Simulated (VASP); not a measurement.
# Mg2BeN2 (P-3m1) in VASP: relaxation of cell and atoms with PBEsol

Aim: the relaxation of cell and atoms of Mg2BeN2 with PBEsol.

Program: VASP 6.6.1. These are calculated values, not measurements. Logs are shortened: lines on timing, memory, paths and dates and some standing lists are left out, and cuts for length are marked.

## Step 1: The cell of the first run

It takes space group P-3m1 (No. 164, trigonal). The conventional cell has a = 3.358 Å, b = 3.358 Å, c = 5.088 Å, α = 90.00°, β = 90.00°, γ = 120.00°. Around Mg (site symmetry 3m) lie 3 N at 2.00 Å. Be (site symmetry -3m) is surrounded by 6 N at 2.23 Å and 6 Mg at 2.51 Å. N (site symmetry 3m) is surrounded by 3 Mg at 2.00 Å and 3 Be at 2.23 Å.

The cell comes from a database or a generator and needn't be the stable form of this composition.

## Step 2: Relaxation of cell and atoms, PBEsol (cell and atoms relaxed tightly for response)

INCAR reads:

```
SYSTEM = Mg2BeN2
ALGO     = Normal         ! electronic algorithm
EDIFF    = 1E-6           ! SCF threshold, eV
EDIFFG   = -0.001         ! ionic threshold
ENCUT    = 600            ! plane-wave cutoff, eV
GGA      = PS             ! functional
IBRION   = 2              ! ionic algorithm
ISIF     = 3              ! what is computed and relaxed
ISMEAR   = 0              ! smearing method
LASPH    = .True.         ! aspherical terms in the spheres
LCHARG   = .False.        ! write CHGCAR
LREAL    = .False.        ! projectors in reciprocal space
LWAVE    = .False.        ! write WAVECAR
NELM     = 100            ! most SCF steps
NSW      = 80             ! ionic steps
PREC     = Accurate       ! precision mode
SIGMA    = 0.01           ! smearing width, eV
```

KPOINTS reads:

```
k-points
0
Gamma
  9 9 6
  0 0 0
```

POSCAR reads:

```
Mg2BeN2
1.0
    3.3576420175      0.0000000000      0.0000000000
   -1.6788210088      2.9078032840      0.0000000000
    0.0000000000      0.0000000000      5.0881265423
Mg Be N
2 1 2
Direct
    0.6666666667      0.3333333333      0.8124782595
    0.3333333333      0.6666666667      0.1875217405
    0.0000000000      0.0000000000      0.5000000000
    0.6666666667      0.3333333333      0.2837358542
    0.3333333333      0.6666666667      0.7162641458
```

Potentials or basis: VASP PAW PBE potentials, release 64 (Mg, Be, N).

Command:

```console
$ cat potpaw_PBE.64/Mg/POTCAR potpaw_PBE.64/Be/POTCAR potpaw_PBE.64/N/POTCAR > POTCAR
$ mpirun -np 1 vasp_std > vasp.out
```

OUTCAR:

```text
SYSTEM = Mg2BeN2
   EDIFF = 1E-6
   EDIFFG = -0.001
   ENCUT = 600
   GGA = PS
   IBRION = 2
   ISIF = 3
   ISMEAR = 0
   LASPH = .True.
   LREAL = .False.
   NELM = 100
   NSW = 80
   PREC = Accurate

 ion  position               nearest neighbor table
   1  0.667  0.333  0.812-   5 2.00   5 2.00   5 2.00   4 2.40   3 2.51   3 2.51   3 2.51   4 2.69
                             2 2.72   2 2.72   2 2.72
   2  0.333  0.667  0.188-   4 2.00   4 2.00   4 2.00   5 2.40   3 2.51   3 2.51   3 2.51   5 2.69
                             1 2.72   1 2.72   1 2.72
   3  0.000  0.000  0.500-   1 2.51   2 2.51   1 2.51   2 2.51   1 2.51   2 2.51
   4  0.667  0.333  0.284-   2 2.00   2 2.00   2 2.00   1 2.40   1 2.69
   5  0.333  0.667  0.716-   1 2.00   1 2.00   1 2.00   2 2.40   2 2.69

  LATTYP: Found a hexagonal cell.
 ALAT       =     3.3576420175
 C/A-ratio  =     1.5153868446

  Lattice vectors:

 A1 = (   3.3576420175,   0.0000000000,   0.0000000000)
 A2 = (  -1.6788210088,   2.9078032840,   0.0000000000)
 A3 = (   0.0000000000,   0.0000000000,   5.0881265423)

Analysis of symmetry for initial positions (statically):
=====================================================================
 Subroutine PRICEL returns:
 Original cell was already a primitive cell.

 Routine SETGRP: Setting up the symmetry group for a
 hexagonal supercell.

 Subroutine GETGRP returns: Found 12 space group operations
 (whereof 12 operations were pure point group operations)
 out of a pool of 24 trial point group operations.

The static configuration has the point symmetry D_3d.

Analysis of symmetry for dynamics (positions and initial velocities):
=====================================================================
 Subroutine PRICEL returns:
 Original cell was already a primitive cell.

 Routine SETGRP: Setting up the symmetry group for a
 hexagonal supercell.

 Subroutine GETGRP returns: Found 12 space group operations
 (whereof 12 operations were pure point group operations)
 out of a pool of 24 trial point group operations.

The dynamic configuration has the point symmetry D_3d.

 Subroutine INISYM returns: Found 12 space group operations
 (whereof 12 operations are pure point group operations),
 and found     1 'primitive' translations

----------------------------------------------------------------------------------------

                                     Primitive cell

  volume of cell :      49.6772

  direct lattice vectors                    reciprocal lattice vectors
     3.357642017  0.000000000  0.000000000     0.297828058  0.171951109  0.000000000
    -1.678821009  2.907803284  0.000000000     0.000000000  0.343902218  0.000000000
     0.000000000  0.000000000  5.088126542     0.000000000  0.000000000  0.196535993

  length of vectors
     3.357642017  3.357642018  5.088126542     0.343902218  0.343902218  0.196535993

  position of ions in fractional coordinates (direct lattice)
     0.666666667  0.333333333  0.812478259
     0.333333333  0.666666667  0.187521741
     0.000000000  0.000000000  0.500000000
     0.666666667  0.333333333  0.283735854
     0.333333333  0.666666667  0.716264146

  ion indices of the primitive-cell ions
   primitive index   ion index
                 1           1
                 2           2
                 3           3
                 4           4
                 5           5

----------------------------------------------------------------------------------------

 KPOINTS: k-points

Automatic generation of k-mesh.
 Grid dimensions read from file:
 generate k-points for:    9    9    6

 Generating k-lattice:

  Cartesian coordinates                     Fractional coordinates (reciprocal lattice)
     0.033092006  0.019105679  0.000000000     0.111111111  0.000000000  0.000000000
     0.000000000  0.038211358  0.000000000     0.000000000  0.111111111  0.000000000
     0.000000000  0.000000000  0.032755999     0.000000000  0.000000000  0.166666667

  Length of vectors
     0.038211358  0.038211358  0.032755999

  Shift w.r.t. Gamma in fractional coordinates (k-lattice)
     0.000000000  0.000000000  0.000000000

 Subroutine IBZKPT returns following result:
 ===========================================

 Found     62 irreducible k-points:

 Following reciprocal coordinates:
            Coordinates               Weight
  0.000000  0.000000  0.000000      1.000000
  0.111111 -0.000000  0.000000      6.000000
  0.222222 -0.000000  0.000000      6.000000
  0.333333  0.000000  0.000000      6.000000
  0.444444 -0.000000  0.000000      6.000000
  0.111111  0.111111  0.000000      6.000000
[... 16 lines left out ...]
  0.222222  0.111111  0.166667     12.000000
 -0.111111  0.333333  0.166667     12.000000
 [... further k-points ...]
   k-points           NKPTS =     62   k-points in BZ     NKDIM =     62   number of bands    NBANDS=     12
   number of dos      NEDOS =    301   number of ions     NIONS =      5
   total plane-waves  NPLWV =  32928
   dimension x,y,z NGX =    28 NGY =   28 NGZ =   42
   dimension x,y,z NGXF=    56 NGYF=   56 NGZF=   84
   ions per type =               2   1   2
   NGX,Y,Z   is equivalent  to a cutoff of  13.86, 13.86, 13.72 a.u.
   NGXF,Y,Z  is equivalent  to a cutoff of  27.73, 27.73, 27.45 a.u.
 SYSTEM =  Mg2BeN2
   PREC   = accura    normal or accurate (medium, high low for compatibility)
   ISTART =      0    job   : 0-new  1-cont  2-samecut
   ICHARG =      2    charge: 1-file 2-atom 10-const
   ISPIN  =      1    spin polarized calculation?
   LNONCOLLINEAR =      F non collinear calculations
   LSORBIT =      F    spin-orbit coupling
   LASPH  =      T    aspherical Exc in radial PAW
   ENCUT  =  600.0 eV  44.10 Ry    6.64 a.u.   6.71  6.71 10.16*2*pi/ulx,y,z
   NELM   =    100;   NELMIN=  2; NELMDL= -5     # of ELM steps
   EDIFF  = 0.1E-05   stopping-criterion for ELM
   LREAL  =      F    real-space projection
   EDIFFG = -.1E-02   stopping-criterion for IOM
   NSW    =     80    number of steps for IOM
   IBRION =      2    ionic relax: 0-MD 1-quasi-New 2-CG
   NFREE  =      1    steps in history (QN), initial steepest desc. (CG)
   ISIF   =      3    stress and relaxation
   ISYM   =      2    0-nonsym 1-usesym 2-fastsym
   POTIM  = 0.5000    time-step for ionic-motion
   TEBEG  =    0.0;   TEEND  =   0.0 temperature during run
   PSTRESS=    0.0 pullay stress
   NELECT =      16.0000    total number of electrons
   NUPDOWN=      -1.0000    fix difference up-down
   EMIN   =  10.00;   EMAX   =-10.00  energy-range for DOS
   EFERMI =   0.00;   METHOD = LEGACY
   ISMEAR =     0;   SIGMA  =   0.01  broadening in eV -4-tet -1-fermi 0-gaus
   EFERMI_NEDOS =   21; number of points for ismear=-14 and -15
   IALGO  =     38    algorithm
   IMIX   =      4    mixing-type and parameters
     AMIX     =   0.40;   BMIX     =  1.00
     AMIX_MAG =   1.60;   BMIX_MAG =  1.00
  volume/ion in A,a.u.               =       9.94        67.05
  Fermi-wavevector in a.u.,A,eV,Ry     =   1.122180  2.120612 17.133642  1.259287
  Thomas-Fermi vector in A             =   2.258838
   LORBIT       =      0    0 simple, 1 ext, 2 COOP (PROOUT), +10 PAW based schemes
   GGA     = PS    functional components
   LHFCALC =     F    Hartree Fock is set to
   AEXX    =    0.0000 exact exchange contribution
   IVDW    =     0    specifies the selected vdW correction
   LEPSILON=     F    determine dielectric tensor
   LRPA    =     F    only Hartree local field effects (RPA)
 conjugate gradient relaxation of ions
 non-spin polarized calculation
 Gauss-broadening in eV      SIGMA  =   0.01
  energy-cutoff  :      600.00
  volume of cell :       49.68
 maximum number of plane-waves:      1683
 NGX is ok and might be reduce to    28
   NGX = 13   NGY = 13   NGZ = 21

--------------------------------------- Ionic step        1  -------------------------------------------

 number of electron      16.0000000 magnetization

 Free energy of the ion-electron system (eV)
  ---------------------------------------------------
  ext. energy  EPLUGINS =         0.00000000
  ---------------------------------------------------
  free energy    TOTEN  =       -26.42802650 eV

  energy without entropy =      -26.42802650  energy(sigma->0) =      -26.42802650

------------------------ aborting loop because EDIFF is reached ----------------------------------------

  FORCE on cell =-STRESS in cart. coord.  units (eV):
  Direction    XX          YY          ZZ          XY          YZ          ZX
  --------------------------------------------------------------------------------------
  -------------------------------------------------------------------------------------
  Total        0.0502002      0.0502002     -0.0471313     -0.0000000      0.0000000      0.0000000
  in kB        1.6190448      1.6190448     -1.5200667     -0.0000000      0.0000000      0.0000000
  external PRESSURE =       0.5726743 kB  Pullay stress =       0.0000000 kB
[... 98 lines left out ...]
  FREE ENERGIE OF THE ION-ELECTRON SYSTEM (eV)
  ---------------------------------------------------
  free  energy   TOTEN  =       -26.4281313536 eV

  energy  without entropy=      -26.4281313536  energy(sigma->0) =      -26.42813135

[... ionic steps 4 to 11 ...]

--------------------------------------- Ionic step       12  -------------------------------------------

 number of electron      16.0000000 magnetization

------------------------ aborting loop because EDIFF is reached ----------------------------------------
[... 73 lines left out ...]
--------------------------------------- Ionic step       14  -------------------------------------------

 number of electron      16.0000000 magnetization

 Free energy of the ion-electron system (eV)
  ---------------------------------------------------
  ext. energy  EPLUGINS =         0.00000000
  ---------------------------------------------------
  free energy    TOTEN  =       -26.42823510 eV

  energy without entropy =      -26.42823510  energy(sigma->0) =      -26.42823510

 E-fermi :   4.8967     XC(G=0): -10.8412

 val. band max:        4.8447226957   @ k =   0.0000   0.0000   0.0000
 cond. band min:       6.2027114004   @ k =   0.0000   0.0000   0.0000
 fundamental gap:      1.3579887047
 Fermi energy:         4.8966710739

 k-point     1 :       0.0000    0.0000    0.0000
  band No.  band energies     occupation
      1     -10.0305      2.00000
      2      -8.1122      2.00000
      3      -0.7302      2.00000
      4       3.1554      2.00000
      5       3.1554      2.00000
      6       3.4907      2.00000
      7       3.4907      2.00000
      8       4.8447      2.00000
      9       6.2027      0.00000
     10       8.0689      0.00000
     11      11.0754      0.00000
     12      11.0754      0.00000
[... 331 lines left out ...]
 k-point    24 :      -0.1111    0.3333    0.1667
  band No.  band energies     occupation
      1      -9.2042      2.00000
      2      -7.9427      2.00000
      3      -0.0495      2.00000
      4       0.7803      2.00000
      5       1.0828      2.00000
      6       2.3887      2.00000
      7       3.1489      2.00000
      8       4.1557      2.00000
      9       8.8592      0.00000
     10       9.8607      0.00000
     11      10.0006      0.00000
     12      11.6233      0.00000

 [... further k-points ...]

------------------------ aborting loop because EDIFF is reached ----------------------------------------

  FORCE on cell =-STRESS in cart. coord.  units (eV):
  Direction    XX          YY          ZZ          XY          YZ          ZX
  --------------------------------------------------------------------------------------
  -------------------------------------------------------------------------------------
  Total       -0.0009603     -0.0009603     -0.0002604      0.0000000      0.0000000     -0.0000000
  in kB       -0.0309969     -0.0309969     -0.0084042      0.0000000      0.0000000     -0.0000000
  external PRESSURE =      -0.0234660 kB  Pullay stress =       0.0000000 kB
[... 20 lines left out ...]
  FREE ENERGIE OF THE ION-ELECTRON SYSTEM (eV)
  ---------------------------------------------------
  free  energy   TOTEN  =       -26.4282351010 eV

  energy  without entropy=      -26.4282351010  energy(sigma->0) =      -26.42823510

 reached required accuracy - stopping structural energy minimisation
```

Run time: 3 min. Hardware: 1 thread of Intel Xeon Platinum 8259CL at 2.50GHz (Skylake/Cascade Lake), shared host; peak memory 0.22 GiB.

Results:

- Free energy: -26.4282 eV
- Relaxed volume: 9.93 Å³/atom
- Relaxed cell: a = 3.363 Å, b = 3.363 Å, c = 5.068 Å, α = 90.00°, β = 90.00°, γ = 120.00°
- Space group after relaxing (to 0.05 Å): P-3m1 (No. 164)
- Energy gained by relaxing: 0.0 meV/atom
- Ionic steps: 14
- Pressure after relaxing: 0.0 GPa
- Band gap on the k mesh: 1.36 eV, direct

The path:
| step | energy change (eV) | largest force (eV/Å) | pressure (GPa) | volume (Å³) |
| --- | --- | --- | --- | --- |
| 1 | 0.0000 | 0.0122 | 0.06 | 49.68 |
| 2 | -0.0001 | 0.0110 | -0.04 | 49.70 |
| 3 | -0.0001 | 0.0091 | -0.19 | 49.74 |
| 4 | -0.0001 | 0.0046 | -0.15 | 49.72 |
| 5 | -0.0002 | 0.0082 | -0.01 | 49.66 |
| 6 | -0.0002 | 0.0079 | -0.01 | 49.66 |
| 7 | -0.0002 | 0.0022 | -0.08 | 49.69 |
| 8 | -0.0002 | 0.0068 | -0.02 | 49.66 |
| 9 | -0.0002 | 0.0068 | -0.02 | 49.66 |
| 10 | -0.0002 | 0.0039 | -0.01 | 49.65 |
| 11 | -0.0002 | 0.0017 | 0.01 | 49.64 |
| 12 | -0.0002 | 0.0018 | 0.00 | 49.64 |
| 13 | -0.0002 | 0.0019 | -0.01 | 49.64 |
| 14 | -0.0002 | 0.0006 | 0.00 | 49.64 |

Final structure:
```
Mg Be N
1.0
     3.36294    0.00000    0.00000
    -1.68147    2.91239    0.00000
     0.00000    0.00000    5.06796
Mg Be N
2 1 2
Direct
  0.66667 0.33333 0.81230
  0.33333 0.66667 0.18770
  0.00000 0.00000 0.50000
  0.66667 0.33333 0.28313
  0.33333 0.66667 0.71687
```

Levels at points of the mesh, in eV from the valence-band top:
| k point | band 5 | band 6 | band 7 | band 8 | band 9 | band 10 | band 11 | band 12 |
| --- | --- | --- | --- | --- | --- | --- | --- | --- |
| (0.00, 0.00, 0.00) | -1.69 | -1.35 | -1.35 | 0.00 | 1.36 | 3.22 | 6.23 | 6.23 |
| (0.00, 0.00, 0.50) | -1.57 | -1.57 | -1.46 | -1.46 | 2.87 | 4.00 | 6.05 | 6.05 |

Caveat: the PAW data sets were made with another functional, which shifts forces and pressure a little.
